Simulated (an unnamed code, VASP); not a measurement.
# Cross-check of Mo8C (C/Mo(110)) between VASP and the unnamed code, part 3 of 3

One calculation is typed for both programs; each brings its own data sets. How far apart do they land? Of the first pair: The structure shown is the start of the unnamed-code relaxation below; VASP solves that cell, so the two are compared at the walk's first step.

VASP 6.6.1 and the unnamed code.

So far. Step 4 (Comparison): The forces differ by 9.1 meV/Å r.m.s., which is 0.8 % of the r.m.s. force of 1.172 eV/Å (both taken over all components). Where the cell holds vacuum, a pressure given here is an average over it and none of the material. Step 5 (unnamed code: relaxation, PBE): This is the run of step 2 again, met here at its other cell.

### Step 6. VASP: single point, PBE, relaxed atoms in a fixed cell, pair 2

Level of this step: PBE; plane waves and PAW (Mo_sv, C) (VASP).

The same cell, functional, mesh and smearing now go to VASP, with its own data sets.

Input file INCAR:

```
SYSTEM = Mo8C
PREC = Accurate
ENCUT = 520
EDIFF = 1E-06
NELM = 120
ISMEAR = -1
SIGMA = 0.1
LREAL = .FALSE.
ALGO = Normal
GGA = PE
NBANDS = 143
LASPH = .TRUE.
LORBIT = 11
LWAVE = .FALSE.
LCHARG = .FALSE.
ISIF = 2
LDIPOL = .TRUE.
IDIPOL = 3
DIPOL = 0.5 0.5 0.489
LVHAR = .TRUE.
GGA_COMPAT = .FALSE.
NELMDL = -8
KPAR = 4
```

Input file POSCAR:

```
Mo8C
1.0
    4.4547727214     -3.1500000000      0.0000000000
    4.4547727214      3.1500000000      0.0000000000
    0.0000000000      0.0000000000     26.2992768845
Mo C
16 2
Direct
    0.0000000000      0.0000000000      0.3422147323
    0.2500000000      0.2500000000      0.4269085576
    0.0000000000      0.0000000000      0.5090777558
    0.2500000000      0.2500000000      0.6007329860
    0.0000000000      0.5000000000      0.3422147323
    0.2500000000      0.7500000000      0.4269085576
    0.0000000000      0.5000000000      0.5148353191
    0.2500000000      0.7500000000      0.5945533376
    0.5000000000      0.0000000000      0.3422147323
    0.7500000000      0.2500000000      0.4269085576
    0.5000000000      0.0000000000      0.5148353191
    0.7500000000      0.2500000000      0.5945533376
    0.5000000000      0.5000000000      0.3422147323
    0.7500000000      0.7500000000      0.4269085576
    0.5000000000      0.5000000000      0.5090777558
    0.7500000000      0.7500000000      0.6007329860
    0.0000000000      0.0000000000      0.6384742788
    0.5000000000      0.5000000000      0.6384742788
```

Input file KPOINTS:

```
Automatic mesh
0
Gamma
6 6 1
0 0 0
```

Potentials, in the order of the species: Mo_sv and C (PBE family, release 64).

Run with:

```sh
> mpirun -np 4 vasp_std
```

The program printed:

```text
[banner, memory and clock lines left out]
running    4 mpi-ranks, on    1 nodes
[...]
[... a notice as in an earlier step ...]

 LDA part: xc-table for (Slater+PW92), standard interpolation
 POSCAR, INCAR and KPOINTS ok, starting setup
[...]
entering main loop
       N       E                     dE             d eps       ncg     rms          rms(c)
DAV:   1     0.255096179455E+04    0.25510E+04   -0.14599E+05  4646   0.148E+03
DAV:   2    -0.915183482630E+02   -0.26425E+04   -0.25682E+04  4209   0.449E+02
DAV:   3    -0.195713056982E+03   -0.10419E+03   -0.99885E+02  4964   0.776E+01
DAV:   4    -0.199757352027E+03   -0.40443E+01   -0.39391E+01  4708   0.115E+01
[...]
DAV:  39    -0.182316775635E+03   -0.41793E-05   -0.19195E-07  2580   0.794E-04    0.110E-03
DAV:  40    -0.182316776863E+03   -0.12284E-05   -0.68855E-08  2196   0.551E-04    0.739E-04
DAV:  41    -0.182316777378E+03   -0.51420E-06   -0.52345E-08  2260   0.365E-04
   1 F= -.18231678E+03 E0= -.18209659E+03  d E =-.440374E+00
```

OUTCAR, selected parts (step 6):

```text
  Total      -12.8526282      4.1231441     -4.5419590      0.0000000      0.0000000      0.0000000
  in kB      -27.8992558      8.9501267     -9.8592502      0.0000000      0.0000000      0.0000000
  external PRESSURE =      -9.6027931 kB  Pullay stress =       0.0000000 kB

 POSITION                                       TOTAL-FORCE (eV/Angst)
 -----------------------------------------------------------------------------------
      0.00000      0.00000      9.00000        -0.000000      0.000000      0.381513
      2.22739      0.00000     11.22739         0.000000      0.000000     -0.781099
      0.00000      0.00000     13.38838        -0.000000      0.000000      0.004834
      2.22739      0.00000     15.79884         0.000000      0.000000      0.022856
      2.22739      1.57500      9.00000         0.000000      0.000000      0.721056
      4.45477      1.57500     11.22739        -0.000000      0.000000     -0.369868
      2.22739      1.57500     13.53980         0.000000      0.000000      0.000492
      4.45477      1.57500     15.63632         0.000000      0.000000     -0.007236
      2.22739     -1.57500      9.00000        -0.000000      0.000000      0.721056
      4.45477     -1.57500     11.22739         0.000000      0.000000     -0.369868
      2.22739     -1.57500     13.53980        -0.000000      0.000000      0.000492
      4.45477     -1.57500     15.63632        -0.000000      0.000000     -0.007236
      4.45477      0.00000      9.00000        -0.000000      0.000000      0.381513
      6.68216      0.00000     11.22739         0.000000      0.000000     -0.781099
[...]
-----------------------------------------------------------------------------------
    total drift:                                0.000000      0.000000     -0.000384

  FREE ENERGIE OF THE ION-ELECTRON SYSTEM (eV)
  ---------------------------------------------------
  free  energy   TOTEN  =      -182.3167773776 eV

  energy  without entropy=     -181.8764035128  energy(sigma->0) =     -182.09659045

[... 2 parts as in an earlier step ...]

[... 1 further part left out ...]
[key lines of the parts left out:]
E-fermi :   1.1505
```

### Step 7. Differences

Compared:

```
                                   quantity  unnamed  VASP  difference
 work function, lower of the two faces (eV)    4.61  4.60        0.00
work function, higher of the two faces (eV)    5.63  5.63        0.00
```

Forces on 9 of the 18 atoms, those with the largest forces and the largest differences (eV/Å; atoms numbered as in POSCAR):

```
atom       unnamed x, y, z          VASP x, y, z
 Mo1   0.000, 0.000, 0.402   0.000, 0.000, 0.382
 Mo2  0.000, 0.000, -0.780  0.000, 0.000, -0.781
 Mo5   0.000, 0.000, 0.742   0.000, 0.000, 0.721
 Mo9   0.000, 0.000, 0.742   0.000, 0.000, 0.721
Mo10  0.000, 0.000, -0.365  0.000, 0.000, -0.370
Mo13   0.000, 0.000, 0.402   0.000, 0.000, 0.382
Mo14  0.000, 0.000, -0.780  0.000, 0.000, -0.781
 C17   0.000, 0.000, 0.001   0.000, 0.000, 0.027
 C18   0.000, 0.000, 0.001   0.000, 0.000, 0.027
```

The forces differ by 8.3 meV/Å r.m.s., which is 3.6 % of the r.m.s. force of 0.229 eV/Å (both taken over all components). Where the cell holds vacuum, a pressure given here is an average over it and none of the material.

### Step 8. Outcome

```
r.m.s. force difference (single point, PBE, start cell, pair 1)                    : 0.77 % of the r.m.s. force
r.m.s. force difference (single point, PBE, relaxed atoms in a fixed cell, pair 2) : 3.6 % of the r.m.s. force
```

What this shows: The r.m.s. force difference is 3.6 % of the r.m.s. force (single point, PBE, relaxed atoms in a fixed cell, pair 2), beyond the 3 % picked in this series as the mark of a large difference. Such differences can come from data sets, numerical settings and the points named under the comparisons, not from the functional's error against experiment.

[Lines on the potential files, build, host, timing and source positions are cut from VASP's logs without a mark.]

[Logs are printed without paths, hosts, clocks, repeated set-up lines and the standing remarks that a program may print on its own settings, such as how far it seeks lower states.]

[Hosts, paths, dates, database ids (printed as entryN), source tags and the programs' standing remarks are cut or masked in the printed files.]

[VASP runs that did not converge can be left out without a line of their own.]
